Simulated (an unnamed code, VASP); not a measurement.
# One calculation of RbW, two programs

```xyz
2
Lattice="0.0000 3.2184 3.2184 3.2184 0.0000 3.2184 3.2184 3.2184 0.0000" Properties=species:S:1:pos:R:3 pbc="T T T"
W     0.0000    0.0000    0.0000
Rb    3.2184    3.2184    3.2184
```

The cell was built by a generator and needn't be a form met in nature.

Alike in both runs: task single point; functional PBEsol; k mesh 8 × 8 × 8; occupations fermi-dirac, width 0.0445 eV; no spin polarisation.

```csv
,VASP,unnamed code
version,VASP 6.6.1,unnamed code
potentials or method,"VASP PAW PBE potentials, release 64 (W_sv, Rb_sv)",PAW plane waves
plane-wave cutoff (eV),520,420
valence electrons in the cell,23,23
```

The unnamed code gave:

| Item | Value |
| --- | --- |
| gap on the k mesh at the Fermi level (eV) | none |
| pressure (GPa) | -0.8 |

Question: Which values does VASP return?

Answer: gap on the k mesh at the Fermi level (eV): none; pressure (GPa): -0.7.

A gap of «none» marks a metal or a gap that the smearing closes.

Caveats: the PAW data sets were made with another functional, which shifts forces and pressure a little (VASP). Spin-orbit coupling is left out, which matters for the levels of W.
